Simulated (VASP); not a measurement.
# TlS (P1) in VASP: notebook

Runs on TlS. Level: PBEsol. Tasks: single point.

Everything below comes from runs of VASP 6.6.1. Logs are shortened: lines on timing, memory, paths and dates and some standing lists are left out, and cuts for length are marked.

## Step 1: The structure

The typed cell holds 6 atoms: a = 4.256 Å, b = 4.256 Å, c = 9.759 Å, α = 90.00°, β = 90.00°, γ = 120.00°.

The cell was built by a generator and needn't be a form met in nature.

## Step 2: Single point, PBEsol

Input file INCAR:

```
PREC = Accurate ; ENCUT = 520
EDIFF = 1E-6 ; ISMEAR = 1
SIGMA = 0.01 ; LREAL = F
LASPH = T ; NELM = 60
ALGO = Normal ; ISIF = 2
LWAVE = F ; LCHARG = T
GGA = PS ; LELF = T
LVHAR = T ; NBANDS = 38
```

Input file KPOINTS:

```
Automatic mesh
0
Gamma
  4 4 2
```

Input file POSCAR:

```
TlS
1.0
    4.2557144800      0.0000000000      0.0000000000
   -2.1278572400      3.6855568500      0.0000000000
    0.0000000000      0.0000000000      9.7594930000
Tl S
3 3
Direct
    0.3354687532     -0.0008796500      0.3328140099
    0.0008633476      0.3365583684      0.6675883676
    0.6644982904      0.6636761009      1.0000521543
    0.2147940767      0.0054187198      0.8326110793
   -0.0054707504      0.2070148504      0.1655166923
    0.7932721271      0.7952421084      0.4987511134
```

Potentials or basis: VASP PAW PBE potentials, release 64 (Tl_d, S).

Command:

```
> cat potpaw_PBE.64/Tl_d/POTCAR potpaw_PBE.64/S/POTCAR > POTCAR
> mpirun -np 1 vasp_std > vasp.out
```

OUTCAR:

```text
PREC = Accurate
   ENCUT = 520
   EDIFF = 1E-6
   ISMEAR = 1
   LREAL = F
   LASPH = T
   NELM = 60
   ISIF = 2
   GGA = PS

 ion  position               nearest neighbor table
   1  0.335  0.999  0.333-   6 2.59   5 2.61   5 2.97   6 2.98   5 3.35   6 3.36   3 4.07   3 4.07
                             2 4.08   3 4.08   2 4.09   2 4.10
   2  0.001  0.337  0.668-   4 2.59   6 2.60   4 2.99   6 3.01   4 3.33   6 3.36   3 4.06   3 4.06
                             1 4.08   3 4.08   1 4.09   1 4.10
   3  0.664  0.664  0.000-   5 2.58   4 2.62   4 2.97   5 3.00   5 3.33   4 3.35   2 4.06   2 4.06
                             1 4.07   1 4.07   1 4.08   2 4.08
   4  0.215  0.005  0.833-   2 2.59   3 2.62   3 2.97   2 2.99   2 3.33   3 3.35
   5  0.995  0.207  0.166-   3 2.58   1 2.61   1 2.97   3 3.00   3 3.33   1 3.35
   6  0.793  0.795  0.499-   1 2.59   2 2.60   1 2.98   2 3.01   1 3.36   2 3.36

  LATTYP: Found a hexagonal cell.
 ALAT       =     4.2557144800
 C/A-ratio  =     2.2932678040

  Lattice vectors:

 A1 = (   4.2557144800,   0.0000000000,   0.0000000000)
 A2 = (  -2.1278572400,   3.6855568500,   0.0000000000)
 A3 = (   0.0000000000,   0.0000000000,   9.7594930000)

Analysis of symmetry for initial positions (statically):
=====================================================================
 Subroutine PRICEL returns:
 Original cell was already a primitive cell.

 Routine SETGRP: Setting up the symmetry group for a
 hexagonal supercell.

 Subroutine GETGRP returns: Found  1 space group operations
 (whereof  1 operations were pure point group operations)
 out of a pool of 24 trial point group operations.

The static configuration has the point symmetry C_1 .

Analysis of symmetry for dynamics (positions and initial velocities):
=====================================================================
 Subroutine PRICEL returns:
 Original cell was already a primitive cell.

 Routine SETGRP: Setting up the symmetry group for a
 hexagonal supercell.

 Subroutine GETGRP returns: Found  1 space group operations
 (whereof  1 operations were pure point group operations)
 out of a pool of 24 trial point group operations.

The dynamic configuration has the point symmetry C_1 .

 Subroutine INISYM returns: Found  1 space group operations
 (whereof  1 operations are pure point group operations),
 and found     1 'primitive' translations

----------------------------------------------------------------------------------------

                                     Primitive cell

  volume of cell :     153.0745

  direct lattice vectors                    reciprocal lattice vectors
     4.255714480  0.000000000  0.000000000     0.234978170  0.135664710  0.000000000
    -2.127857240  3.685556850  0.000000000     0.000000000  0.271329419  0.000000000
     0.000000000  0.000000000  9.759493000     0.000000000  0.000000000  0.102464339

  length of vectors
     4.255714480  4.255714479  9.759493000     0.271329419  0.271329419  0.102464339

  position of ions in fractional coordinates (direct lattice)
     0.335468753  0.999120350  0.332814010
     0.000863348  0.336558368  0.667588368
     0.664498290  0.663676101  0.000052154
     0.214794077  0.005418720  0.832611079
     0.994529250  0.207014850  0.165516692
     0.793272127  0.795242108  0.498751113

  ion indices of the primitive-cell ions
   primitive index   ion index
                 1           1
                 2           2
                 3           3
                 4           4
                 5           5
                 6           6

----------------------------------------------------------------------------------------

 KPOINTS: Automatic mesh

Automatic generation of k-mesh.
 Grid dimensions read from file:
 generate k-points for:    4    4    2

 Generating k-lattice:

  Cartesian coordinates                     Fractional coordinates (reciprocal lattice)
     0.058744542  0.033916177  0.000000000     0.250000000  0.000000000  0.000000000
     0.000000000  0.067832355  0.000000000     0.000000000  0.250000000  0.000000000
     0.000000000  0.000000000  0.051232170     0.000000000  0.000000000  0.500000000

  Length of vectors
     0.067832355  0.067832355  0.051232170

  Shift w.r.t. Gamma in fractional coordinates (k-lattice)
     0.000000000  0.000000000  0.000000000

 Subroutine IBZKPT returns following result:
 ===========================================

 Found     20 irreducible k-points:

 Following reciprocal coordinates:
            Coordinates               Weight
  0.000000  0.000000  0.000000      1.000000
  0.250000  0.000000  0.000000      2.000000
  0.000000  0.250000  0.000000      2.000000
 -0.250000  0.250000  0.000000      2.000000
  0.500000  0.000000  0.000000      1.000000
  0.000000  0.500000  0.000000      1.000000
[... 12 lines left out ...]
 -0.250000  0.500000  0.500000      2.000000
  0.500000  0.250000  0.500000      2.000000
   k-points           NKPTS =     20   k-points in BZ     NKDIM =     20   number of bands    NBANDS=     38
   number of dos      NEDOS =    301   number of ions     NIONS =      6
   total plane-waves  NPLWV =  81920
   dimension x,y,z NGX =    32 NGY =   32 NGZ =   80
   dimension x,y,z NGXF=    64 NGYF=   64 NGZF=  160
   ions per type =               3   3
   NGX,Y,Z   is equivalent  to a cutoff of  12.50, 12.50, 13.63 a.u.
   NGXF,Y,Z  is equivalent  to a cutoff of  25.00, 25.00, 27.25 a.u.
 SYSTEM =  unknown system
   PREC   = accura    normal or accurate (medium, high low for compatibility)
   ISTART =      0    job   : 0-new  1-cont  2-samecut
   ICHARG =      2    charge: 1-file 2-atom 10-const
   ISPIN  =      1    spin polarized calculation?
   LNONCOLLINEAR =      F non collinear calculations
   LSORBIT =      F    spin-orbit coupling
   LASPH  =      T    aspherical Exc in radial PAW
   ENCUT  =  520.0 eV  38.22 Ry    6.18 a.u.   7.91  7.91 18.15*2*pi/ulx,y,z
   NELM   =     60;   NELMIN=  2; NELMDL= -5     # of ELM steps
   EDIFF  = 0.1E-05   stopping-criterion for ELM
   LREAL  =      F    real-space projection
   EDIFFG = 0.1E-04   stopping-criterion for IOM
   NSW    =      0    number of steps for IOM
   IBRION =     -1    ionic relax: 0-MD 1-quasi-New 2-CG
   NFREE  =      0    steps in history (QN), initial steepest desc. (CG)
   ISIF   =      2    stress and relaxation
   ISYM   =      2    0-nonsym 1-usesym 2-fastsym
   POTIM  = 0.5000    time-step for ionic-motion
   TEBEG  =    0.0;   TEEND  =   0.0 temperature during run
   PSTRESS=    0.0 pullay stress
   NELECT =      57.0000    total number of electrons
   NUPDOWN=      -1.0000    fix difference up-down
   EMIN   =  10.00;   EMAX   =-10.00  energy-range for DOS
   EFERMI =   0.00;   METHOD = LEGACY
   ISMEAR =     1;   SIGMA  =   0.01  broadening in eV -4-tet -1-fermi 0-gaus
   EFERMI_NEDOS =   21; number of points for ismear=-14 and -15
   IALGO  =     38    algorithm
   IMIX   =      4    mixing-type and parameters
     AMIX     =   0.40;   BMIX     =  1.00
     AMIX_MAG =   1.60;   BMIX_MAG =  1.00
  volume/ion in A,a.u.               =      25.51       172.17
  Fermi-wavevector in a.u.,A,eV,Ry     =   1.177784  2.225688 18.873650  1.387174
  Thomas-Fermi vector in A             =   2.314124
   LORBIT       =      0    0 simple, 1 ext, 2 COOP (PROOUT), +10 PAW based schemes
   GGA     = PS    functional components
   LHFCALC =     F    Hartree Fock is set to
   AEXX    =    0.0000 exact exchange contribution
   IVDW    =     0    specifies the selected vdW correction
   LEPSILON=     F    determine dielectric tensor
   LRPA    =     F    only Hartree local field effects (RPA)
 non-spin polarized calculation
 Methfessel and Paxton  Order N= 1 SIGMA  =   0.01
  energy-cutoff  :      520.00
  volume of cell :      153.07
 maximum number of plane-waves:      4140
   NGX = 15   NGY = 15   NGZ = 37

 number of electron      56.9999998 magnetization

 Free energy of the ion-electron system (eV)
  ---------------------------------------------------
  ext. energy  EPLUGINS =         0.00000000
  ---------------------------------------------------
  free energy    TOTEN  =       -21.08411778 eV

  energy without entropy =      -21.08369163  energy(sigma->0) =      -21.08397573

 E-fermi :   4.8580     XC(G=0):  -9.8152

 val. band max:        4.8541599164   @ k =  -0.2500   0.5000   0.0000
 cond. band min:       4.8596449221   @ k =   0.2500   0.2500   0.0000
 fundamental gap:      0.0054850057
 Fermi energy:         4.8580124444

 k-point     1 :       0.0000    0.0000    0.0000
  band No.  band energies     occupation
      1      -8.6640      2.00000
      2      -7.9541      2.00000
      3      -7.9357      2.00000
      4      -6.2714      2.00000
      5      -6.1712      2.00000
      6      -6.1647      2.00000
[... 30 lines left out ...]
     37      11.6684      0.00000
     38      11.6816      0.00000

 k-point     2 :       0.2500    0.0000    0.0000
  band No.  band energies     occupation
      1      -8.3856      2.00000
      2      -8.0665      2.00000
      3      -7.9067      2.00000
      4      -6.2444      2.00000
      5      -6.1686      2.00000
      6      -6.1513      2.00000
[... 30 lines left out ...]
     37      10.6614      0.00000
     38      11.1909      0.00000

 k-point     3 :       0.0000    0.2500    0.0000
  band No.  band energies     occupation
      1      -8.3857      2.00000
      2      -8.0791      2.00000
      3      -7.8933      2.00000
      4      -6.2386      2.00000
      5      -6.1711      2.00000
      6      -6.1478      2.00000
[... 30 lines left out ...]
     37      10.6701      0.00000
     38      11.1548      0.00000

 k-point     4 :      -0.2500    0.2500    0.0000
  band No.  band energies     occupation
      1      -8.3859      2.00000
      2      -8.0748      2.00000
      3      -7.8976      2.00000
      4      -6.2386      2.00000
      5      -6.1663      2.00000
      6      -6.1558      2.00000
[... 30 lines left out ...]
     37      10.6565      0.00000
     38      11.1942      0.00000
[... 539 lines left out ...]
      4      -6.2027      2.00000
      5      -6.1745      2.00000
      6      -6.1458      2.00000
[... 30 lines left out ...]
     37      10.6988      0.00000
     38      11.2000      0.00000

 k-point    19 :      -0.2500    0.5000    0.5000
  band No.  band energies     occupation
      1      -8.1659      2.00000
      2      -8.0059      2.00000
      3      -7.9629      2.00000
      4      -6.2006      2.00000
      5      -6.1759      2.00000
      6      -6.1466      2.00000
[... 30 lines left out ...]
     37      10.6883      0.00000
     38      11.2075      0.00000

 k-point    20 :       0.5000    0.2500    0.5000
  band No.  band energies     occupation
      1      -8.1623      2.00000
      2      -8.0143      2.00000
      3      -7.9571      2.00000
      4      -6.2002      2.00000
      5      -6.1768      2.00000
      6      -6.1472      2.00000
[... 30 lines left out ...]
     37      10.7124      0.00000
     38      11.2166      0.00000

------------------------ aborting loop because EDIFF is reached ----------------------------------------

  FORCE on cell =-STRESS in cart. coord.  units (eV):
  Direction    XX          YY          ZZ          XY          YZ          ZX
  --------------------------------------------------------------------------------------
  -------------------------------------------------------------------------------------
  Total       -0.4957288     -1.2919892      4.4876941      0.0254595     -0.0715507     -0.0713805
  in kB       -5.1886201    -13.5228001     46.9711261      0.2664753     -0.7488958     -0.7471146
  external PRESSURE =       9.4199020 kB  Pullay stress =       0.0000000 kB

 VOLUME and BASIS-vectors are now :
 -----------------------------------------------------------------------------
  energy-cutoff  :      520.00
  volume of cell :      153.07
      direct lattice vectors                 reciprocal lattice vectors
     4.255714480  0.000000000  0.000000000     0.234978170  0.135664710  0.000000000
    -2.127857240  3.685556850  0.000000000     0.000000000  0.271329419  0.000000000
     0.000000000  0.000000000  9.759493000     0.000000000  0.000000000  0.102464339

 POSITION                                       TOTAL-FORCE (eV/Angst)
 -----------------------------------------------------------------------------------
     -0.69833      3.68231      3.24810         1.011915     -0.012469     -0.082543
     -0.71247      1.24041      6.51532        -0.649104      0.872439      0.011666
      1.41571      2.44602      0.00051        -0.531607     -0.895112     -0.106738
      0.90257      0.01997      8.12586         1.413254     -0.061832      0.023526
      3.79193      0.76296      1.61536        -0.594520      1.060973      0.126514
      1.68378      2.93091      4.86756        -0.649939     -0.963999      0.027574
 -----------------------------------------------------------------------------------
    total drift:                               -0.000040      0.000180      0.000095

  FREE ENERGIE OF THE ION-ELECTRON SYSTEM (eV)
  ---------------------------------------------------
  free  energy   TOTEN  =       -21.0841177793 eV

  energy  without entropy=      -21.0836916325  energy(sigma->0) =      -21.08397573
```

Wall time 71 s (1 thread of AMD EPYC 9R45 (Zen 5), shared host); peak memory 0.27 GiB.

Results:

```yaml
Free_energy: -21.0841 eV
Pressure: 0.9 GPa
Largest_force: 1.415 eV/Å
Band_gap_on_the_k_mesh: none (metal or under the smearing width)
```

Forces in eV/Å, atoms in the order of the input:
```
Tl   1.012 -0.012 -0.083
Tl  -0.649  0.872  0.012
Tl  -0.532 -0.895 -0.107
S    1.413 -0.062  0.024
S   -0.595  1.061  0.127
S   -0.650 -0.964  0.028
```

Levels at points of the mesh, in eV from the Fermi level:
```csv
k point,band 26,band 27,band 28,band 29,band 30,band 31
"(0.00, 0.00, 0.00)",-1.46,-1.44,-1.16,0.43,0.45,2.89
"(0.50, 0.00, 0.00)",-1.91,-1.67,-1.40,0.00,0.57,2.46
"(0.00, 0.50, 0.00)",-1.89,-1.66,-1.39,-0.01,0.52,2.47
"(0.50, 0.50, 0.00)",-1.91,-1.67,-1.40,0.04,0.55,2.46
"(0.00, 0.00, 0.50)",-1.38,-1.36,-0.63,-0.61,1.34,1.72
"(0.50, 0.00, 0.50)",-2.01,-1.84,-0.66,-0.58,1.57,1.66
"(0.00, 0.50, 0.50)",-2.00,-1.90,-0.67,-0.58,1.58,1.66
"(0.50, 0.50, 0.50)",-2.00,-1.86,-0.63,-0.61,1.57,1.66
```

Caveat: the k mesh is coarse (spacing up to 0.43 Å⁻¹), so the values aren't converged; the PAW data sets were made with another functional, which shifts forces and pressure a little. Spin-orbit coupling is left out, which matters for the levels of Tl.

## Step 3: Single point, PBEsol

Input file INCAR:

```
SYSTEM = TlS
PREC = Accurate ; ENCUT = 520
EDIFF = 1E-6 ; ISMEAR = 1
SIGMA = 0.01 ; LREAL = .False.
LASPH = .True. ; NELM = 80
ALGO = Normal ; ISIF = 2
LWAVE = .False. ; LCHARG = .False.
GGA = PS ; NBANDS = 38
```

Input file KPOINTS:

```
regular mesh
0
Gamma
  4 4 2
  0 0 0
```

Input file POSCAR:

```
TlS
1.0
    4.2557144800      0.0000000000      0.0000000000
   -2.1278572400      3.6855568500      0.0000000000
    0.0000000000      0.0000000000      9.7594930000
Tl S
3 3
Direct
    0.3385277171     -0.0009284893      0.3323268944
    0.0015860697      0.3410087135      0.6685553235
    0.6608039744      0.6597966329      1.0004052465
    0.2235357537      0.0106982477      0.8318242556
   -0.0117130557      0.2074253718      0.1654507053
    0.7925735209      0.7960048154      0.4973472495
```

Potentials or basis: VASP PAW PBE potentials, release 64 (Tl_d, S).

Command:

```
> cat potpaw_PBE.64/Tl_d/POTCAR potpaw_PBE.64/S/POTCAR > POTCAR
> mpirun -np 1 vasp_std > vasp.out
```

Wall time 66 s (1 thread of AMD EPYC 9R45 (Zen 5), shared host); peak memory 0.28 GiB.

It converged, with:

```yaml
Free_energy: -21.1796 eV
Pressure: 0.5 GPa
Largest_force: 1.332 eV/Å
Band_gap_on_the_k_mesh: none (metal or under the smearing width)
```

Forces in eV/Å, atoms in the order of the input:
```
Tl   0.893 -0.002 -0.110
Tl  -0.639  0.765 -0.004
Tl  -0.440 -0.786 -0.194
S    1.326 -0.114  0.060
S   -0.500  1.005  0.167
S   -0.640 -0.868  0.081
```

Stress tensor (GPa, compression positive):
```
-0.82  0.14 -0.10
 0.14 -1.69 -0.04
-0.10 -0.04  4.09
```

Levels at points of the mesh, in eV from the Fermi level:
```tsv
k point	band 25	band 26	band 27	band 28	band 29	band 30	band 31	band 32
(0.00, 0.00, 0.00)	-1.56	-1.43	-1.41	-1.15	0.42	0.49	2.89	2.90
(0.50, 0.00, 0.00)	-2.12	-1.89	-1.69	-1.42	0.01	0.58	2.47	2.64
(0.00, 0.50, 0.00)	-2.12	-1.86	-1.67	-1.39	-0.04	0.49	2.50	2.68
(0.50, 0.50, 0.00)	-2.14	-1.89	-1.68	-1.41	0.07	0.55	2.46	2.64
(0.00, 0.00, 0.50)	-1.49	-1.36	-1.34	-0.62	-0.60	1.36	1.70	3.98
(0.50, 0.00, 0.50)	-2.67	-1.98	-1.81	-0.70	-0.55	1.56	1.68	3.18
(0.00, 0.50, 0.50)	-2.62	-1.97	-1.92	-0.71	-0.58	1.57	1.70	3.16
(0.50, 0.50, 0.50)	-2.64	-1.98	-1.84	-0.62	-0.60	1.56	1.68	3.20
```

Caveat: the k mesh is coarse (spacing up to 0.43 Å⁻¹), so the values aren't converged; the PAW data sets were made with another functional, which shifts forces and pressure a little.
